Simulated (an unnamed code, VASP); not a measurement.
# MnS2 (2H MnS2 monolayer) in two plane-wave programs, part 2 of 2

One calculation is typed for both programs; each brings its own data sets. How far apart do they land? Of the first pair: The structure shown is the end of the unnamed-code relaxation below.

VASP 6.6.1 and the unnamed code.

So far: Set-up; the unnamed code: relaxation, PBE.

### Step 3. VASP: single point, PBE, cell relaxed in part, pair 1

Level of this step: VASP Kohn-Sham DFT of a periodic cell, PBE, VASP PAW PBE potentials, recommended, spin-polarised from a ferromagnetic start (one magnetic atom a cell); plane waves and PAW (Mn_pv, S) (VASP).

The same cell, functional, mesh and smearing now go to VASP, with its own data sets.

Lines of VASP's logs that name or quote its potential files are left out.

Contents of INCAR:

```
SYSTEM = MnS2
PREC = Accurate ; ENCUT = 520
EDIFF = 1E-6 ; ISMEAR = -1
SIGMA = 0.05 ; LREAL = .False.
LASPH = .True. ; NELM = 150
ALGO = Normal ; ISIF = 2
LWAVE = .False. ; LCHARG = .True.
ISPIN = 2 ; MAGMOM = 4 0 0
LORBIT = 11 ; LMAXMIX = 4
GGA = PE ; LELF = .True.
LVHAR = .True. ; NBANDS = 24
```

Contents of POSCAR:

```
MnS2
1.0
    3.0809786497      0.0000000000      0.0000000000
   -1.5404893249      2.6682057792      0.0000000000
    0.0000000000      0.0000000000     16.1600000000
Mn S
1 2
Direct
    0.0000000000      0.0000000000      0.5000000000
    0.3333333333      0.6666666667      0.5881029667
    0.3333333333      0.6666666667      0.4118970333
```

Contents of KPOINTS:

```
Automatic mesh
0
Gamma
  6 6 1
  0 0 0
```

The projector-augmented-wave data sets are Mn_pv and S (PBE family, release 64).

Started as:

```bash
$ mpirun -np 1 vasp_std > vasp.out
```

Numbers of over 12 decimals in the logs are rounded to 6 here.

Output:

```text
[banner, memory and clock lines left out]
POSCAR found type information on POSCAR MnS
 POSCAR found :  2 types and       3 ions
 LDA part: xc-table for (Slater+PW92), standard interpolation
 POSCAR, INCAR and KPOINTS ok, starting setup
 FFT: planning ... GRIDC
 FFT: planning ... GRID_SOFT
 FFT: planning ... GRID
 WAVECAR not read
 entering main loop
N       E                     dE             d eps       ncg     rms          rms(c)
DAV:   1     0.172816882756E+03    0.17282E+03   -0.12781E+04   784   0.876E+02
DAV:   2    -0.398579339857E+01   -0.17680E+03   -0.16769E+03   816   0.227E+02
DAV:   3    -0.201157374082E+02   -0.16130E+02   -0.15948E+02   864   0.682E+01
DAV:   4    -0.205104065453E+02   -0.39467E+00   -0.39437E+00   808   0.118E+01
DAV:   5    -0.205217589188E+02   -0.11352E-01   -0.11352E-01   896   0.205E+00    0.238E+01
DAV:   6    -0.260856483461E+02   -0.55639E+01   -0.10078E+02   792   0.619E+01    0.363E+01
DAV:   7    -0.177010927417E+02    0.83846E+01   -0.62606E+01   760   0.624E+01    0.924E+00
DAV:   8    -0.166031667708E+02    0.10979E+01   -0.40419E+00   792   0.114E+01    0.504E+00
DAV:   9    -0.162884890181E+02    0.31468E+00   -0.48084E-01   872   0.357E+00    0.311E+00
DAV:  10    -0.166151332211E+02   -0.32664E+00   -0.12718E-01   760   0.249E+00    0.178E+00
DAV:  11    -0.174291192273E+02   -0.81399E+00   -0.34140E-01   760   0.225E+00    0.106E+00
DAV:  12    -0.179504651413E+02   -0.52135E+00   -0.21341E-01   752   0.179E+00    0.745E-01
DAV:  13    -0.184229240830E+02   -0.47246E+00   -0.25270E-01   736   0.171E+00    0.373E-01
DAV:  14    -0.185722414661E+02   -0.14932E+00   -0.51217E-02   760   0.794E-01    0.248E-01
[...]
DAV:  20    -0.186082415203E+02   -0.35893E-03   -0.64337E-05   752   0.277E-02    0.755E-03
DAV:  21    -0.186083889338E+02   -0.14741E-03   -0.17097E-05   704   0.166E-02    0.415E-03
DAV:  22    -0.186084120200E+02   -0.23086E-04   -0.21476E-06   704   0.750E-03    0.222E-03
DAV:  23    -0.186084428736E+02   -0.30854E-04   -0.53198E-06   736   0.731E-03    0.187E-03
DAV:  24    -0.186084489704E+02   -0.60968E-05   -0.10457E-06   672   0.367E-03    0.957E-04
DAV:  25    -0.186084525901E+02   -0.36197E-05   -0.33338E-07   624   0.212E-03    0.737E-04
DAV:  26    -0.186084557789E+02   -0.31887E-05   -0.27673E-07   608   0.181E-03    0.453E-04
DAV:  27    -0.186084560642E+02   -0.28529E-06   -0.71562E-08   536   0.110E-03
   1 F= -.18608456E+02 E0= -.18596077E+02  d E =-.247580E-01  mag=     1.0002
```

Parts of OUTCAR (step 3):

```text
 ion  position               nearest neighbor table
   1  0.000  0.000  0.500-   2 2.28   3 2.28   2 2.28   3 2.28   2 2.28   3 2.28
   2  0.333  0.667  0.588-   1 2.28   1 2.28   1 2.28
   3  0.333  0.667  0.412-   1 2.28   1 2.28   1 2.28

The overall configuration has the point symmetry D_3h.

----------------------------------------------------------------------------------------

  volume of cell :     132.8463

  direct lattice vectors                    reciprocal lattice vectors
     3.080978650  0.000000000  0.000000000     0.324572194  0.187391844  0.000000000
    -1.540489325  2.668205779  0.000000000     0.000000000  0.374783687  0.000000000
     0.000000000  0.000000000 16.160000000     0.000000000  0.000000000  0.061881188

 Following reciprocal coordinates:
            Coordinates               Weight
  0.000000  0.000000  0.000000      1.000000
  0.166667 -0.000000  0.000000      6.000000
  0.333333 -0.000000  0.000000      6.000000
  0.500000 -0.000000  0.000000      3.000000
  0.166667  0.166667  0.000000      6.000000
  0.333333  0.166667  0.000000     12.000000
  0.333333  0.333333  0.000000      2.000000
   k-points           NKPTS =      7   k-points in BZ     NKDIM =      7   number of bands    NBANDS=     24
   number of dos      NEDOS =    301   number of ions     NIONS =      3
   total plane-waves  NPLWV =  69120
   dimension x,y,z NGX =    24 NGY =   24 NGZ =  120
   dimension x,y,z NGXF=    48 NGYF=   48 NGZF=  240
[...]
1     -49.9479      1.00000
      2     -49.9409      1.00000
      3     -49.9197      1.00000
      4     -13.8158      1.00000
      5     -12.8677      1.00000
      6      -6.5296      1.00000
      7      -6.4709      1.00000
      8      -6.2034      1.00000
      9      -5.1690      1.00000
     10      -4.9126      1.00000
     11      -3.3262      1.00000
     12      -2.3742      1.00000
     13      -1.8831      1.00000
     14      -0.4303      0.00030
     15      -0.0287      0.00000
     16       1.4118      0.00000
     17       4.4993      0.00000
     18       5.6474      0.00000
     19       8.3399      0.00000
     20       9.1282      0.00000
     21       9.2155      0.00000
     22      10.2486      0.00000
     23      10.7040      0.00000
     24      10.7216      0.00000
 Fermi energy:        -0.8357867680

 spin component 2

 k-point     1 :       0.0000    0.0000    0.0000
  band No.  band energies     occupation
      1     -48.6867      1.00000
      2     -48.6180      1.00000
      3     -48.6180      1.00000
      4     -16.3113      1.00000
      5     -14.7953      1.00000
      6      -7.0908      1.00000
      7      -3.5057      1.00000
      8      -3.5057      1.00000
      9      -3.1012      1.00000
     10      -2.7401      1.00000
     11      -2.7401      1.00000
     12      -1.1343      0.99745
     13       1.0305      0.00000
     14       1.0305      0.00000
     15       1.3487      0.00000
     16       1.3487      0.00000
     17       3.7453      0.00000
     18       4.2036      0.00000
     19       5.2885      0.00000
     20       6.2098      0.00000
     21       7.2459      0.00000
     22       8.4028      0.00000
     23       8.4905      0.00000
     24       9.0762      0.00000

 k-point     2 :       0.1667   -0.0000    0.0000
  band No.  band energies     occupation
      1     -48.6837      1.00000
      2     -48.6363      1.00000
      3     -48.6225      1.00000
      4     -15.9013      1.00000
      5     -14.4837      1.00000
      6      -6.7127      1.00000
      7      -4.4507      1.00000
      8      -3.8992      1.00000
      9      -3.3135      1.00000
     10      -3.1763      1.00000
     11      -2.5403      1.00000
     12      -1.3569      0.99997
     13       0.4348      0.00000
     14       0.5151      0.00000
     15       0.8113      0.00000
     16       1.2894      0.00000
     17       4.3038      0.00000
     18       4.7538      0.00000
     19       5.8527      0.00000
     20       7.1099      0.00000
     21       7.7362      0.00000
     22       8.3296      0.00000
     23       8.8886      0.00000
     24       8.9449      0.00000

 k-point     3 :       0.3333   -0.0000    0.0000
  band No.  band energies     occupation
      1     -48.6776      1.00000
      2     -48.6726      1.00000
      3     -48.6313      1.00000
      4     -14.8839      1.00000
      5     -13.7182      1.00000
      6      -6.6818      1.00000
      7      -5.6465      1.00000
      8      -5.5529      1.00000
      9      -3.8582      1.00000
     10      -2.9130      1.00000
     11      -2.8534      1.00000
     12      -1.9540      1.00000
     13       0.0271      0.00000
     14       0.1550      0.00000
     15       0.9412      0.00000
     16       1.5930      0.00000
     17       5.1900      0.00000
     18       6.2043      0.00000
     19       6.2095      0.00000
     20       6.8102      0.00000
     21       6.9189      0.00000
     22       7.6385      0.00000
     23       8.6680      0.00000
     24      10.1301      0.00000

 k-point     4 :       0.5000   -0.0000    0.0000
  band No.  band energies     occupation
      1     -48.6907      1.00000
      2     -48.6746      1.00000
      3     -48.6357      1.00000
      4     -14.1929      1.00000
      5     -13.2143      1.00000
      6      -7.7495      1.00000
      7      -6.5566      1.00000
      8      -5.3230      1.00000
      9      -4.1420      1.00000
     10      -2.9456      1.00000
     11      -2.7090      1.00000
     12      -1.9486      1.00000
     13      -0.2682      0.00001
     14       0.0956      0.00000
     15       1.5613      0.00000
     16       1.6813      0.00000
     17       3.9454      0.00000
     18       6.1104      0.00000
     19       6.4075      0.00000
     20       7.0664      0.00000
     21       8.2730      0.00000
     22       9.1217      0.00000
     23       9.1960      0.00000
     24       9.7128      0.00000

 k-point     5 :       0.1667    0.1667    0.0000
  band No.  band energies     occupation
      1     -48.6791      1.00000
      2     -48.6602      1.00000
      3     -48.6325      1.00000
      4     -15.1782      1.00000
      5     -13.9354      1.00000
      6      -6.2877      1.00000
      7      -5.4649      1.00000
      8      -4.8364      1.00000
      9      -4.1374      1.00000
     10      -3.4961      1.00000
     11      -2.4944      1.00000
     12      -1.7447      1.00000
     13       0.0340      0.00000
     14       0.2514      0.00000
     15       0.3204      0.00000
     16       1.5493      0.00000
     17       5.2971      0.00000
     18       5.7800      0.00000
     19       6.7417      0.00000
     20       7.1723      0.00000
     21       8.0963      0.00000
     22       8.4714      0.00000
     23       8.7857      0.00000
     24       9.5629      0.00000

 k-point     6 :       0.3333    0.1667    0.0000
  band No.  band energies     occupation
      1     -48.6816      1.00000
      2     -48.6746      1.00000
      3     -48.6448      1.00000
      4     -14.2375      1.00000
      5     -13.2290      1.00000
      6      -7.1515      1.00000
      7      -6.2172      1.00000
      8      -5.2959      1.00000
      9      -4.5264      1.00000
     10      -4.1922      1.00000
     11      -2.8909      1.00000
     12      -1.6616      1.00000
     13      -0.1348      0.00000
     14       0.1789      0.00000
     15       0.7895      0.00000
     16       1.6833      0.00000
     17       4.6577      0.00000
     18       7.2228      0.00000
     19       7.2981      0.00000
     20       7.7968      0.00000
     21       8.2862      0.00000
     22       8.4878      0.00000
     23       9.1137      0.00000
     24       9.1602      0.00000

------------------------ aborting loop because EDIFF is reached ----------------------------------------

  FORCE on cell =-STRESS in cart. coord.  units (eV):
  Direction    XX          YY          ZZ          XY          YZ          ZX
  --------------------------------------------------------------------------------------
  augment    63.39853    63.39856    62.38069     0.00003    -0.00000    -0.00000
  -------------------------------------------------------------------------------------
  Total       -0.0796914     -0.0796914     -0.1282127      0.0000000      0.0000000     -0.0000000
  in kB       -0.9611087     -0.9611087     -1.5462949      0.0000000      0.0000000     -0.0000000
  external PRESSURE =      -1.1561708 kB  Pullay stress =       0.0000000 kB

 VOLUME and BASIS-vectors are now :
 -----------------------------------------------------------------------------
  energy-cutoff  :      520.00
  volume of cell :      132.85
      direct lattice vectors                 reciprocal lattice vectors
     3.080978650  0.000000000  0.000000000     0.324572194  0.187391844  0.000000000
    -1.540489325  2.668205779  0.000000000     0.000000000  0.374783687  0.000000000
     0.000000000  0.000000000 16.160000000     0.000000000  0.000000000  0.061881188

 POSITION                                       TOTAL-FORCE (eV/Angst)
 -----------------------------------------------------------------------------------
      0.00000      0.00000      8.08000        -0.000000     -0.000000      0.000000
     -0.00000      1.77880      9.50374         0.000000      0.000000     -0.037667
     -0.00000      1.77880      6.65626        -0.000000      0.000000      0.037667
 -----------------------------------------------------------------------------------
    total drift:                                0.000000     -0.000000     -0.000000

  FREE ENERGIE OF THE ION-ELECTRON SYSTEM (eV)
  ---------------------------------------------------
  free  energy   TOTEN  =       -18.6084560642 eV

  energy  without entropy=      -18.5836980865  energy(sigma->0) =      -18.59607708

 total charge
# of ion       s       p       d       tot
------------------------------------------
    1        0.326   6.369   5.201  11.896
    2        1.371   2.291   0.000   3.662
    3        1.371   2.291   0.000   3.662
--------------------------------------------------
tot          3.069  10.951   5.201  19.221

 magnetization (x)
# of ion       s       p       d       tot
------------------------------------------
    1        0.015   0.009   1.156   1.180
    2       -0.002  -0.068   0.000  -0.071
    3       -0.002  -0.068   0.000  -0.071
--------------------------------------------------
tot          0.011  -0.128   1.156   1.039

[... 1 further part left out ...]
```

### Step 4. Side by side

Known differences besides the potentials themselves: the data sets hold 27 valence electrons in the unnamed code (on its PAW soft_1 files) and 25 in VASP; the cutoff is 420 eV in the unnamed code and 520 eV in VASP; the unnamed code's pressure holds a Pulay correction, VASP's none; site moments are counted in spheres of each program's own size. Total energies have different zeros and are not compared.

The two programs side by side:

```
          quantity  unnamed  VASP  difference
    pressure (GPa)   -0.02  -0.12       +0.10
 total moment (μB)    1.00   1.00        0.00
moment on Mn1 (μB)    1.13   1.18       -0.05
 moment on S2 (μB)   -0.07  -0.07        0.00
 moment on S3 (μB)   -0.07  -0.07        0.00
```

The largest component of a force difference here is 22 meV/Å. Where the cell holds vacuum, a pressure given here is an average over it and none of the material.

### Step 5. The unnamed code: relaxation, PBE

The two programs are compared at the cell with which this relaxation starts, whose forces are those of its first step.

The structure compared here is the start of the unnamed-code relaxation; VASP solves that cell, so the two are compared at the walk's first step.

This is the run of step 2 again, met here at its other cell.

### Step 6. VASP: single point, PBE, start cell, pair 2

The same cell, functional, mesh and smearing now go to VASP, with its own data sets.

Contents of INCAR:

```
PREC = Accurate
ENCUT = 520
EDIFF = 1E-7
ISMEAR = -1
SIGMA = 0.05
LREAL = F
LASPH = T
NELM = 150
ALGO = Normal
ISIF = 2
LWAVE = F
LCHARG = F
ISPIN = 2
MAGMOM = 4 0 0
LORBIT = 11
LMAXMIX = 4
GGA = PE
NBANDS = 24
```

Contents of POSCAR:

```
MnS2
1.0
    3.1085600000      0.0000000000      0.0000000000
   -1.5542800000      2.6920920000      0.0000000000
    0.0000000000      0.0000000000     16.1600000000
Mn S
1 2
Direct
    0.0000000000      0.0000000000      0.5000000000
    0.3333333300      0.6666666700      0.5977798900
    0.3333333300      0.6666666700      0.4022201100
```

Contents of KPOINTS:

```
regular mesh
0
Gamma
  6 6 1
```

Started as:

```bash
$ mpirun -np 1 vasp_std > vasp.out
```

Output:

```text
[... set-up lines as in an earlier step ...]
 entering main loop
N       E                     dE             d eps       ncg     rms          rms(c)
DAV:   1     0.161681664436E+03    0.16168E+03   -0.12679E+04   784   0.871E+02
DAV:   2    -0.506134007251E+01   -0.16674E+03   -0.15764E+03   760   0.221E+02
DAV:   3    -0.203992857944E+02   -0.15338E+02   -0.15159E+02   848   0.651E+01
DAV:   4    -0.207692115862E+02   -0.36993E+00   -0.36961E+00   848   0.114E+01
[...]
DAV:  39    -0.182370737179E+02   -0.39119E-05   -0.88559E-08   584   0.140E-03    0.611E-04
DAV:  40    -0.182370742678E+02   -0.54984E-06   -0.42318E-08   552   0.990E-04    0.277E-04
DAV:  41    -0.182370743216E+02   -0.53823E-07   -0.22664E-08   536   0.658E-04
   1 F= -.18237074E+02 E0= -.18226925E+02  d E =-.202987E-01  mag=     1.0460
```

OUTCAR, selected parts (step 6):

```text
 POSITION                                       TOTAL-FORCE (eV/Angst)
 -----------------------------------------------------------------------------------
      0.00000      0.00000      8.08000         0.000000      0.000000      0.000000
     -0.00000      1.79473      9.66012        -0.000000     -0.000000     -1.968707
     -0.00000      1.79473      6.49988        -0.000000      0.000000      1.968707
 -----------------------------------------------------------------------------------
    total drift:                                0.000015     -0.000007     -0.000000

  FREE ENERGIE OF THE ION-ELECTRON SYSTEM (eV)
  ---------------------------------------------------
  free  energy   TOTEN  =       -18.2370743216 eV

  energy  without entropy=      -18.2167755747  energy(sigma->0) =      -18.22692495

 magnetization (x)
# of ion       s       p       d       tot
------------------------------------------
    1        0.013   0.005   1.354   1.372
    2       -0.003  -0.116   0.000  -0.119
    3       -0.003  -0.116   0.000  -0.119
--------------------------------------------------
tot          0.006  -0.227   1.354   1.133
```

### Step 7. Side by side

What differs besides the data sets and the points named for the pairs above, as far as they apply: the data sets hold 27 valence electrons in the unnamed code (on its PAW soft_1 files) and 25 in VASP. Total energies have different zeros and are not compared.

Forces (eV/Å; atoms numbered as in POSCAR):

```
atom       unnamed x, y, z          VASP x, y, z
 Mn1   0.000, 0.000, 0.000   0.000, 0.000, 0.000
  S2  0.000, 0.000, -1.972  0.000, 0.000, -1.969
  S3   0.000, 0.000, 1.972   0.000, 0.000, 1.969
```

The forces differ by 1.6 meV/Å r.m.s., which is 0.2 % of the r.m.s. force of 0.928 eV/Å (both taken over all components). Moments aren't recorded for both runs of this pair, so they may hold unlike magnetic states. Where the cell holds vacuum, a pressure given here is an average over it and none of the material.

### Step 8. Outcome

- difference in total moment (single point, PBE, cell relaxed in part, pair 1): -8.0e-5 μB
- r.m.s. force difference (single point, PBE, cell relaxed in part, pair 1): 10 meV/Å
- r.m.s. force difference (single point, PBE, start cell, pair 2): 0.17 % of the r.m.s. force

The r.m.s. force difference is 10 meV/Å (single point, PBE, cell relaxed in part, pair 1), within the 12 meV/Å picked in this series as the mark of a large difference. The data sets hold unlike numbers of valence electrons (27 in the unnamed code and 25 in VASP), so part of the differences may come from the potentials. Such differences can come from data sets, numerical settings and the points named under the comparisons, not from the functional's error against experiment.

[Lines on the potential files, build, host, timing and source positions are cut from VASP's logs without a mark.]

[Logs are printed without paths, hosts, clocks, repeated set-up lines and the standing remarks that a program may print on its own settings, such as how far it seeks lower states.]

[Hosts, paths, dates, database ids (printed as entryN), source tags and the programs' standing remarks are cut or masked in the printed files.]

[VASP runs that did not converge can be left out without a line of their own.]
